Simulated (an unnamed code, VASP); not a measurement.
# Ti11Ga10O37 (amorphous 31Ga2O3-69TiO2 (mol %)) in two plane-wave programs, part 2 of 2

Wanted: the spread between two codes on one cell, functional and k mesh. Of the first pair: The structure shown is the start of the unnamed-code relaxation below; VASP solves that cell, so the two are compared at the walk's first step.

VASP 6.6.1 and the unnamed code.

So far. Step 3 (VASP: single point, PBE, start cell, pair 1): The run ends at a pressure of 2.54 GPa, with forces up to 2.2 eV/Å.

## 4. Side by side

Known differences besides the potentials themselves: fixed occupations in the unnamed code, narrow Gaussian smearing in VASP; the cutoff is 420 eV in the unnamed code and 520 eV in VASP (PREC = Accurate, projectors in real space). Total energies have different zeros and are not compared.

Forces on 10 of the 116 atoms, those with the largest forces and the largest differences (eV/Å; atoms numbered as in POSCAR):

```csv
atom,"unnamed code x, y, z","VASP x, y, z"
Ti37,"-0.662, 0.251, -0.824","-0.646, 0.212, -0.769"
O53,"0.242, -0.756, -1.926","0.247, -0.765, -1.950"
O60,"0.855, -1.594, -1.135","0.886, -1.603, -1.157"
O65,"0.588, -0.820, 0.370","0.630, -0.866, 0.300"
O70,"-1.249, -0.971, 1.536","-1.249, -0.985, 1.534"
O75,"0.208, 0.626, -2.130","0.196, 0.655, -2.124"
O77,"-1.165, -1.831, -0.043","-1.205, -1.874, -0.016"
O84,"-0.924, 1.907, 0.157","-0.947, 1.933, 0.145"
O87,"0.457, -0.030, 0.545","0.452, -0.090, 0.614"
O110,"1.985, 0.343, 0.075","2.040, 0.356, 0.086"
```

The forces differ by 24 meV/Å r.m.s., which is 3.3 % of the r.m.s. force of 0.719 eV/Å (both taken over all components).

## 5. The unnamed code: relaxation, PBE

This run makes the geometry at which the two programs are then compared. The cell compared in this pair holds 1385.53 Å³, against 1338.46 Å³ for the pair before.

The structure compared here is the end of the unnamed-code relaxation.

This is the run of step 2 again, met here at its other cell.

## 6. VASP: single point, PBE, relaxed cell, pair 2

The same cell, functional and mesh now go to VASP, with its own data sets.

The input, INCAR:

```
SYSTEM = Ti11Ga10O37
PREC = Accurate
ENCUT = 600
EDIFF = 1E-06
NELM = 120
ISMEAR = 0
SIGMA = 0.01
LREAL = Auto
ALGO = Normal
GGA = PE
NBANDS = 576
LASPH = .TRUE.
LORBIT = 11
LWAVE = .FALSE.
LCHARG = .FALSE.
ISIF = 2
GGA_COMPAT = .FALSE.
EFERMI = MIDGAP
NCORE = 4
```

The input, POSCAR:

```
Ti11Ga10O37
1.0
   11.4206450000      0.0987510000      0.1963280000
    0.0987510000     10.8692750000     -0.2904430000
    0.1963280000     -0.2904430000     11.1736770000
Ga Ti O
20 22 74
Direct
    0.7707900000      0.8069900000      0.4977100000
    0.6001400000      0.3239300000      0.2323400000
    0.3766600000      0.2223500000      0.0919800000
    0.0657600000      0.8041700000      0.5377900000
    0.6360900000      0.5830200000      0.3517900000
    0.1344500000      0.0557500000      0.0363800000
    0.0521700000      0.1016400000      0.4253900000
    0.6268300000      0.8708900000      0.9752000000
    0.6104900000      0.2705800000      0.4912100000
    0.8363000000      0.4192800000      0.5120700000
    0.5553800000      0.8175500000      0.6957600000
    0.0358200000      0.5345600000      0.6582400000
    0.6646800000      0.6059300000      0.9358400000
    0.3469000000      0.8991500000      0.8842600000
    0.2864000000      0.3596000000      0.6159600000
    0.3344000000      0.9404700000      0.1760300000
    0.4965800000      0.0923400000      0.6739900000
    0.1453100000      0.3092100000      0.2490900000
    0.9959000000      0.2744900000      0.0028000000
    0.2451300000      0.9924800000      0.6020100000
    0.3503500000      0.1794500000      0.3723700000
    0.0348300000      0.5483500000      0.3513700000
    0.7991000000      0.0744500000      0.6078000000
    0.8394000000      0.7545200000      0.7437300000
    0.6064600000      0.5441800000      0.6338800000
    0.8292900000      0.7700500000      0.2127200000
    0.3508100000      0.4842500000      0.3379600000
    0.1267200000      0.8023400000      0.8093700000
    0.8799900000      0.0119800000      0.8609200000
    0.1214400000      0.5997700000      0.0314400000
[... 80 atom lines left out ...]
    0.3181800000      0.8217000000      0.5515100000
    0.7132400000      0.4670500000      0.2247900000
    0.9172600000      0.5918900000      0.2579000000
    0.5251100000      0.2179700000      0.3610600000
    0.1441300000      0.1372100000      0.5925400000
    0.5497200000      0.9504200000      0.3332800000
```

The input, KPOINTS:

```
Automatic mesh
0
Gamma
1 1 1
0 0 0
```

Potentials, in the order of the species: Ga_d, Ti_sv and O (PBE family, release 64).

Started as:

```console
> mpirun -np 16 vasp_gam
```

Numbers of over 12 decimals in the logs are rounded to 6 here.

Log:

```text
[... set-up lines as in an earlier step ...]
 entering main loop
       N       E                     dE             d eps       ncg     rms          rms(c)
DAV:   1     0.260121229717E+05    0.26012E+05   -0.45371E+05  1152   0.309E+03
DAV:   2     0.675005782716E+04   -0.19262E+05   -0.18441E+05  1152   0.975E+02
DAV:   3     0.551563402795E+03   -0.61985E+04   -0.57468E+04  1456   0.404E+02
DAV:   4    -0.949261122525E+03   -0.15008E+04   -0.14628E+04  1560   0.175E+02
[...]
DAV:  20    -0.875996663934E+03   -0.32219E-05   -0.48337E-05  1528   0.176E-02    0.959E-03
DAV:  21    -0.875996664789E+03   -0.85536E-06   -0.12613E-05  1592   0.148E-02    0.421E-03
DAV:  22    -0.875996665296E+03   -0.50670E-06   -0.39955E-06   936   0.728E-03
   1 F= -.87599667E+03 E0= -.87599667E+03  d E =0.000000E+00
```

From OUTCAR (step 6):

```text
  FREE ENERGIE OF THE ION-ELECTRON SYSTEM (eV)
  ---------------------------------------------------
  free  energy   TOTEN  =      -875.9966652957 eV

  energy  without entropy=     -875.9966652957  energy(sigma->0) =     -875.99666530
```

The run ends at a pressure of 0.37 GPa, with forces up to 0.15 eV/Å.

## 7. Side by side

What differs besides the data sets and the points named for the pairs above, as far as they apply: the cutoff is 420 eV in the unnamed code and 600 eV in VASP (PREC = Accurate, projectors in real space). Total energies have different zeros and are not compared.

The two programs side by side:

```csv
quantity,unnamed code,VASP,difference
pressure (GPa),0.00,0.37,-0.37
gap on the k mesh (eV),2.699,2.679,+0.020
```

Forces on 7 of the 116 atoms, those with the largest forces and the largest differences (eV/Å; atoms numbered as in POSCAR):

```csv
atom,"unnamed code x, y, z","VASP x, y, z"
Ti23,"-0.002, 0.001, 0.002","0.003, 0.106, 0.024"
Ti31,"0.000, 0.000, -0.001","-0.109, 0.096, -0.018"
Ti41,"0.000, -0.009, 0.006","0.108, -0.001, 0.042"
Ti42,"0.000, 0.001, -0.002","0.115, -0.015, 0.022"
O58,"0.000, 0.004, -0.002","-0.020, -0.046, 0.115"
O65,"-0.002, 0.003, 0.001","0.071, -0.125, 0.000"
O101,"0.004, -0.003, 0.008","-0.123, 0.015, 0.003"
```

The forces differ by 33 meV/Å r.m.s., where the r.m.s. force is 0.003 eV/Å in the unnamed code and 0.032 eV/Å in VASP: the atoms lie near their places of rest in the unnamed code, so a percentage would say little (all taken over all components). A gap on the mesh is an upper bound, since the band edges may lie between its points.

## 8. Results

```yaml
r_m_s_force_difference_single_point_pbe_start_cell_pair_1: 3.3 % of the r.m.s. force
r_m_s_force_difference_single_point_pbe_relaxed_cell_pair_2: 33 meV/Å
```

In words: The r.m.s. force difference is 33 meV/Å (single point, PBE, relaxed cell, pair 2), beyond the 12 meV/Å picked in this series as the mark of a large difference. What causes the difference of the single point, PBE, start cell, pair 1 pair stays open here. What causes the difference of the single point, PBE, relaxed cell, pair 2 pair stays open here. Such differences can come from data sets, numerical settings and the points named under the comparisons, not from the functional's error against experiment.

[Lines on the potential files, build, host, timing and source positions are cut from VASP's logs without a mark.]

[Logs are printed without paths, hosts, clocks, repeated set-up lines and the standing remarks that a program may print on its own settings, such as how far it seeks lower states.]

[Hosts, paths, dates, database ids (printed as entryN), source tags and the programs' standing remarks are cut or masked in the printed files.]

[VASP runs that did not converge can be left out without a line of their own.]
